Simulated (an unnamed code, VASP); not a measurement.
# GaN ((5,0) GaN nanotube): VASP beside the unnamed code

Wanted: the spread between two codes on one cell, functional and k mesh. Of the first pair: The structure shown is the start of the unnamed-code relaxation below; VASP solves that cell, so the two are compared at the walk's first step.

Main program and level: unnamed code; plane waves, with VASP 6.6.1 beside it; PBE.

## (1) Starting point

The cell holds 20 atoms: 10 Ga and 10 N. Cell: a = 11.900 Å, b = 11.650 Å, c = 5.550 Å, α = 90.0°, β = 90.0°, γ = 90.0°. Vacuum lies along a and b. The structure's axis is c.

Coordinates:

```xyz
20
Lattice="11.9000 0.0000 0.0000 0.0000 11.6500 0.0000 0.0000 0.0000 5.5500" Properties=species:S:1:pos:R:3
Ga    3.8870    7.3239    0.0000
Ga    3.8870    4.3263    0.0000
Ga    6.7379    8.2502    0.0000
Ga    6.7379    3.4000    0.0000
Ga    8.4998    5.8251    0.0000
Ga    3.4000    5.8251    2.7750
Ga    5.1619    8.2502    2.7750
Ga    5.1619    3.4000    2.7750
Ga    8.0128    7.3239    2.7750
Ga    8.0128    4.3263    2.7750
N     3.8870    7.3239    1.8500
N     3.8870    4.3263    1.8500
N     6.7379    8.2502    1.8500
N     6.7379    3.4000    1.8500
N     8.4998    5.8251    1.8500
N     3.4000    5.8251    4.6250
N     5.1619    8.2502    4.6250
N     5.1619    3.4000    4.6250
N     8.0128    7.3239    4.6250
N     8.0128    4.3263    4.6250
```

## (2) the unnamed code: relaxation, PBE

The unnamed code runs on its default PAW (the set named soft_2) files.

The two programs are compared at the cell with which this relaxation starts, whose forces are those of its first step.

The input, input.yaml:

```yaml
crystal:
  lattice:
    - [11.9, 0.0, 0.0]
    - [0.0, 11.65, 0.0]
    - [0.0, 0.0, 5.55]
  atoms:
    - { symbol: Ga, position: [0.326637549, 0.628659802, 0.0] }
    - { symbol: Ga, position: [0.326637549, 0.371356566, 0.0] }
    - { symbol: Ga, position: [0.566206503, 0.708170874, 0.0] }
    - { symbol: Ga, position: [0.566206503, 0.291845494, 0.0] }
    - { symbol: Ga, position: [0.714268259, 0.500008184, 0.0] }
    - { symbol: "N", position: [0.326637549, 0.628659802, 0.333333333] }
    - { symbol: "N", position: [0.326637549, 0.371356566, 0.333333333] }
    - { symbol: "N", position: [0.566206503, 0.708170874, 0.333333333] }
    - { symbol: "N", position: [0.566206503, 0.291845494, 0.333333333] }
    - { symbol: "N", position: [0.714268259, 0.500008184, 0.333333333] }
    - { symbol: Ga, position: [0.285714286, 0.500008184, 0.5] }
    - { symbol: Ga, position: [0.433776042, 0.708170874, 0.5] }
    - { symbol: Ga, position: [0.433776042, 0.291845494, 0.5] }
    - { symbol: Ga, position: [0.673344996, 0.628659802, 0.5] }
    - { symbol: Ga, position: [0.673344996, 0.371356566, 0.5] }
    - { symbol: "N", position: [0.285714286, 0.500008184, 0.833333333] }
    - { symbol: "N", position: [0.433776042, 0.708170874, 0.833333333] }
    - { symbol: "N", position: [0.433776042, 0.291845494, 0.833333333] }
    - { symbol: "N", position: [0.673344996, 0.628659802, 0.833333333] }
    - { symbol: "N", position: [0.673344996, 0.371356566, 0.833333333] }
kpoints:
  mp_grid: { grid: [1, 1, 15] }
scf:
  occupations: { method: fermi_dirac, width: 0.05 }
hamiltonian:
  xc: pbe
relax:
  cell: { fix: [a, b, alpha, beta, gamma] }
  max_steps: 45
  f_tol: 0.03
```

Started as:

```bash
> dft run input.yaml --threads 4 --pin off --max-ram 16384MiB --backend cpu --events-out ev --progress --plain --runs-dir out
```

Numbers of over 12 decimals in the logs are rounded to 6 here.

Log:

```text
Engine: dft, aarch64-unknown-linux-gnu
Pseudopotentials: kind: paw
Pseudopotential: Ga, paw, valence charge 13, recommended cutoff 420 eV (normal), Ga.paw
Pseudopotential: N, paw, valence charge 5, recommended cutoff 420 eV (normal), N.paw
Functional definition: PBE
  parameter kappa = 0.804
  parameter beta = 0.066725
  exchange = pbe_x(kappa = kappa, mu = beta*pi^2/3)
  correlation = pbe_c(beta = beta)
Crystal: 20 atoms, lattice volume = 769.424 Å³
Basis set: ecut = 420 eV, 15051 PW (Γ), exchange–correlation on 160×160×80 points (8 copies of the dense FFT grid, shifted against one another)
Bands: 110, of which v1, the nominal top of the filled ones, is band 90 counted from 1 (89 counted from 0)
Symmetry: 4 space group operations
Space group: Pmc21 (ITA 26), of the structure as read, at distance tolerance 9.2e-5 Å
k-points: 8 of 15 (time reversal used)
Non-local potential: Ga, projectors of the file, l = 0: 2, l = 1: 2, l = 2: 3, l = 3: 1
Non-local potential: N, projectors of the file, l = 0: 2, l = 1: 2, l = 2: 1
PAW form: soft (Blöchl's): semilocal exchange-correlation on the pseudo side does not see the compensation charge
PAW one-centre angular grid: Ga, 590 points (default); XC on 64 Gauss nodes
PAW one-centre angular grid: N, 110 points (default); XC on 64 Gauss nodes
Initial density: superposition of atomic densities (neutral atoms: chi_scale 0, normalization atom), corrected by the library's trained network
Initial wavefunctions: pseudopotential atomic-orbital guess
Functional: x = pbe(κ = 0.804, μ = 0.219515), c = pbe(β = 0.066725)
SCF iter   1: F=—  HF=-41667.411207 eV  |F-HF|=—  |Δ(HF+E_count)|=         —  Δρ=2.22e-3  dr2=4.71e-2  ethr=1.77e-3  ⟨swp⟩=6.1  Hψ=3745  notcnv=0  defer=23
preconditioner: auto → Resta (q_TF=auto, 2.142 Å⁻¹)  ε∞=2.5  [insulator: Δε(μ)=1.428 eV  Ē_g=14.623 eV  σ=0.050 eV  W_gap=1.00  n_scr=120 (ndim 8)  ℏωp=18.0 eV  f_vac=0.598  D(μ)=0.00/eV (n_scr^D=0)  ε∞_Penn≈2.5  vacuum switching on, ρ_ref=1.6e-2 e/Å³]
SCF iter   2: F=—  HF=-41667.414343 eV  |F-HF|=—  |Δ(HF+E_count)|=   3.14e-3  Δρ=1.15e-3  dr2=6.54e-3  ethr=2.62e-5  ⟨swp⟩=2.0  Hψ=1319  notcnv=0  defer=97
SCF iter   3: F=—  HF=-41667.417862 eV  |F-HF|=—  |Δ(HF+E_count)|=   3.52e-3  Δρ=4.47e-4  dr2=1.69e-3  ethr=3.64e-6  ⟨swp⟩=2.0  Hψ=1075  notcnv=0  defer=97
SCF iter   4: F=—  HF=-41667.418440 eV  |F-HF|=—  |Δ(HF+E_count)|=   5.78e-4  Δρ=1.09e-4  dr2=9.42e-5  ethr=9.36e-7  ⟨swp⟩=2.0  Hψ=1351  notcnv=0  defer=97
SCF iter   5: F=—  HF=-41667.418288 eV  |F-HF|=—  |Δ(HF+E_count)|=   1.52e-4  Δρ=4.97e-5  dr2=1.62e-5  ethr=5.23e-8  ⟨swp⟩=2.0  Hψ=1503  notcnv=0  defer=97
SCF iter   6: F=—  HF=-41667.418296 eV  |F-HF|=—  |Δ(HF+E_count)|=   8.40e-6  Δρ=2.37e-5  dr2=4.18e-6  ethr=9.01e-9  ⟨swp⟩=2.0  Hψ=1503  notcnv=0  defer=97
SCF iter   7: F=—  HF=-41667.418298 eV  |F-HF|=—  |Δ(HF+E_count)|=   2.16e-6  Δρ=1.17e-5  dr2=1.28e-6  ethr=2.32e-9  ⟨swp⟩=2.0  Hψ=1503  notcnv=0  defer=97
SCF iter   8: F=-41667.418298 eV  HF=-41667.418298 eV  |F-HF|=4.15e-8  |Δ(HF+E_count)|=   1.62e-7  Δρ=2.54e-6  dr2=5.19e-8  ethr=5.56e-11  ⟨swp⟩=3.0  Hψ=3365  notcnv=0
SCF 1 converged in 8 iterations: F = -41667.418298 eV  dr2 = 5.19e-8
  greatest PAW one-centre occupation: 0.996 electrons in one spin orbital (limit 2), on the Ga atom at site 1 (counted from 0), in its partial waves of l = 2
relax step   1: F+E_penalty+E_count = -41667.41829802 eV  Δ(F+E_penalty+E_count) = +0.000e0 eV  max|allowed force component| = 1.360e0 eV/Å  Δτ_max = 0.0000 Å  P = +2.602 GPa  Ω = 769.424 Å³  fix = [a, b, alpha, beta, gamma]  reactions: a +3.390, b +3.400 GPa  (8 SCF iters, dr2 threshold 1.00e-7 eV, accepted)
[...]
relax step   4: F+E_penalty+E_count = -41668.86201110 eV  Δ(F+E_penalty+E_count) = -2.980e-3 eV  max|allowed force component| = 5.841e-2 eV/Å  Δτ_max = 0.0193 Å  P = -0.123 GPa  Ω = 756.990 Å³  energy of the carried Pulay correction = +1.098e-2 eV  fix = [a, b, alpha, beta, gamma]  reactions: a -0.133, b -0.117 GPa  (7 SCF iters, dr2 threshold 4.49e-7 eV, accepted)
[...]
relax step   5: F+E_penalty+E_count = -41668.86473280 eV  Δ(F+E_penalty+E_count) = -2.722e-3 eV  max|allowed force component| = 6.777e-3 eV/Å  Δτ_max = 0.0093 Å  P = +0.015 GPa  Ω = 756.988 Å³  energy of the carried Pulay correction = +1.098e-2 eV  fix = [a, b, alpha, beta, gamma]  reactions: a +0.010, b +0.027 GPa  (6 SCF iters, dr2 threshold 2.13e-7 eV, accepted)
[...]
relax step   6: F+E_penalty+E_count = -41668.85513977 eV  Δ(F+E_penalty+E_count) = +9.593e-3 eV  max|allowed force component| = 7.309e-3 eV/Å  Δτ_max = 0.0000 Å  P = -0.002 GPa  Ω = 756.988 Å³  fix = [a, b, alpha, beta, gamma]  reactions: a +0.003, b +0.017 GPa  stress off target by 2.63e-2 GPa on what of the cell is left free  SCF on the basis re-selected at this cell (its energy is not comparable with the rows above)  (7 SCF iters)
basis re-selected at this cell: Δ(F+E_penalty+E_count) = +9.593e-3 eV, ΔP = -0.017 GPa vs the last step (what re-selecting the basis moved, of the pressure what is left beyond the Pulay correction that the steps carried, after the strain that the cell walked since its last selection, with what the two solves' SCF thresholds leave and, on support functions, any second-order correction that the steps lacked; it is no m [...]
SCF converged after 7 iterations
Free energy (F): -41668.855140 eV
Harris-Foulkes:  -41668.855140 eV  (|F-HF|=7.28e-12)
Internal energy: -41668.855140 eV  (E = F + TS)
E sigma→0 (E₀):  -41668.855140 eV
Entropy (-TS):   -0.000000 eV (-0.000 meV/atom)
Fermi energy:    -0.104689 eV
--- Per-component energies (eV) ---
  E_band       = -1947.811129
  E_kinetic    = 2439.634344
  E_local      = -62587.110468  (includes V_loc(G=0)·N_el)
  E_nonlocal   = 4729.609673
  E_hartree    = 29566.580765
  E_xc         = -1276.846175
  E_vxc        = -1324.064451  (∫ρ·V_xc dr)
  E_paw        = -21182.503788  (= ΣΔE_a)
  E_vpaw       = -4339.040446  (= ΣTr[D̂ρ^β])
  E_aug_tail   = -0.000478  (compensation charges beyond the density's cutoff)
  E_ewald      = 6641.780988
  E_smearing   = -0.000000  (= −TS)
  E_closure    = 0.000000  (closes the sum)
  Σ components = -41668.855140   (vs F -41668.855140, Δ=0.00e0)
--- Forces (eV/Å), atoms counted from 1 ---
  atom   1  Ga    -0.00027599     0.00056387     0.00711407
  atom   2  Ga    -0.00027599    -0.00056387     0.00711407
  atom   3  Ga    -0.00000371     0.00056249     0.00700753
  atom   4  Ga    -0.00000371    -0.00056249     0.00700753
  atom   5  Ga     0.00049995     0.00000000     0.00727789
  atom   6  N     -0.00247546     0.00192300    -0.00715500
  atom   7  N     -0.00247546    -0.00192300    -0.00715500
  atom   8  N      0.00072302     0.00254917    -0.00695105
  atom   9  N      0.00072302    -0.00254917    -0.00695105
  atom  10  N      0.00345478     0.00000000    -0.00730893
  atom  11  Ga    -0.00049995     0.00000000     0.00727789
  atom  12  Ga     0.00000371     0.00056249     0.00700753
  atom  13  Ga     0.00000371    -0.00056249     0.00700753
  atom  14  Ga     0.00027599     0.00056387     0.00711407
  atom  15  Ga     0.00027599    -0.00056387     0.00711407
  atom  16  N     -0.00345478     0.00000000    -0.00730893
  atom  17  N     -0.00072302     0.00254917    -0.00695105
  atom  18  N     -0.00072302    -0.00254917    -0.00695105
  atom  19  N      0.00247546     0.00192300    -0.00715500
  atom  20  N      0.00247546    -0.00192300    -0.00715500
  max |Σ_I F_I| component: 1.19e-7 eV/Å
--- Stress (GPa, compression-positive) ---
        0.003399       0.000000       0.000000
        0.000000       0.017424       0.000000
        0.000000       0.000000      -0.026299
  P = ⅓ Tr σ = -0.0018 GPa (-0.018 kbar)
--- Relaxed structure (5 steps of the walk, 5 accepted, 1 SCFs on fresh bases) ---
  F+E_penalty+E_count = -41668.85513977 eV   max|allowed force component| = 7.309e-3 eV/Å   (the final SCF, on the basis selected at the relaxed cell)
  cell:  # Å, volume = 756.9880 Å³
    - [11.9, 0.0, 0.0]
    - [0.0, 11.65, 0.0]
    - [0.0, 0.0, 5.460295]
  atoms:
    - { symbol: Ga, position: [0.324965, 0.629766, -0.00288737] }
    - { symbol: Ga, position: [0.324965, 0.370251, -0.00288737] }
    - { symbol: Ga, position: [0.566808, 0.709858, -0.00291779] }
    - { symbol: Ga, position: [0.566808, 0.290158, -0.00291779] }
    - { symbol: Ga, position: [0.716438, 0.500008184, -0.00287751] }
    - { symbol: N, position: [0.311043, 0.640138, 0.336236] }
    - { symbol: N, position: [0.311043, 0.359878, 0.336236] }
    - { symbol: N, position: [0.572113, 0.726566, 0.336202] }
    - { symbol: N, position: [0.572113, 0.273450, 0.336202] }
    - { symbol: N, position: [0.733723, 0.500008184, 0.336279] }
    - { symbol: Ga, position: [0.283544, 0.500008184, 0.497122] }
    - { symbol: Ga, position: [0.433174, 0.709858, 0.497082] }
    - { symbol: Ga, position: [0.433174, 0.290158, 0.497082] }
    - { symbol: Ga, position: [0.675017, 0.629766, 0.497113] }
    - { symbol: Ga, position: [0.675017, 0.370251, 0.497113] }
    - { symbol: N, position: [0.266260, 0.500008184, 0.836279] }
    - { symbol: N, position: [0.427869, 0.726566, 0.836202] }
    - { symbol: N, position: [0.427869, 0.273450, 0.836202] }
    - { symbol: N, position: [0.688939, 0.640138, 0.836236] }
    - { symbol: N, position: [0.688939, 0.359878, 0.836236] }
```

Run time: 3.4 min. Hardware: 4 threads of Arm Neoverse N1, shared host; peak memory 1.9 GiB.

(Part 1 of 2 ends here.)

[Lines on the potential files, build, host, timing and source positions are cut from VASP's logs without a mark.]

[Logs are printed without paths, hosts, clocks, repeated set-up lines and the standing remarks that a program may print on its own settings, such as how far it seeks lower states.]

[Hosts, paths, dates, database ids (printed as entryN), source tags and the programs' standing remarks are cut or masked in the printed files.]

[VASP runs that did not converge can be left out without a line of their own.]
